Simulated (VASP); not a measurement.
Level of theory: SCAN meta-GGA, VASP's PBE PAW potentials (set 64) (plane waves; VASP).

Input for VASP

**POSCAR**
```
BaSnO3
1
    4.1357999885    -0.0000000000     0.0000000000
    0.0000000000     4.1357999885    -0.0000000000
    0.0000000000     0.0000000000     4.1357999885
Ba Sn O
1 1 3
Direct
  0.0000000000   0.0000000000   0.0000000000
  0.5000000000   0.5000000000   0.5000000000
  0.5000000000   0.0000000000   0.5000000000
  0.0000000000   0.5000000000   0.5000000000
  0.5000000000   0.5000000000   0.0000000000
```

**KPOINTS**
```
K-points
0
gamma
  5 5 5
```

**INCAR**
```
# general
SYSTEM =BaSnO3
PREC   =Accurate
ENCUT  =520
LREAL  =.False.
LASPH  =.True.

# electronic loop
EDIFF  =1E-6
NELM   =100
ALGO   =Normal
LMAXMIX=4
LMIXTAU=.True.

# smearing
ISMEAR =0
SIGMA  =0.05

# functional
METAGGA=SCAN

# ions
IBRION =2
NSW    =60
ISIF   =3
EDIFFG =-0.02

# output
LWAVE  =.False.
LCHARG =.False.
```

POTCAR, in this order: Ba_sv Sn_d O (PBE.64 set). Program: vasp_std.

Problem. What will the output report for the number of irreducible k-points (NKPTS), largest plane-wave count, number of space-group operations, FFT grid (NGX, NGY, NGZ)?

Solution. 
| Item | Value |
|---|---|
| number of irreducible k-points (NKPTS) | 10 |
| largest plane-wave count | 1935 |
| number of space-group operations | 48 |
| FFT grid (NGX, NGY, NGZ) | 32 × 32 × 32 |

The compound is BaSnO3 in the cubic perovskite structure. It was relaxed first.
